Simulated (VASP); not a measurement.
A periodic (001) film of BAs (zinc blende) under uniaxial in-plane strain, normal axis and ions relaxed with PBEsol. Gaps from PBEsol in VASP (PAW), over mesh and path in the film cell's folded zone.

```tsv
strain (%)	gap (eV)
-1	0.975
+1	0.936
```

### Question
Take the line through the two rows and predict the gap at +2 %.

### Answer
The slope is -0.019 eV per cent, which gives 0.956 + (-0.019)(+2) = 0.92 eV. The run gave 0.82 eV, -0.10 eV from the line, so the dependence isn't linear over this range; another valley or band may have taken over.

The compound is BAs in the zinc blende structure.
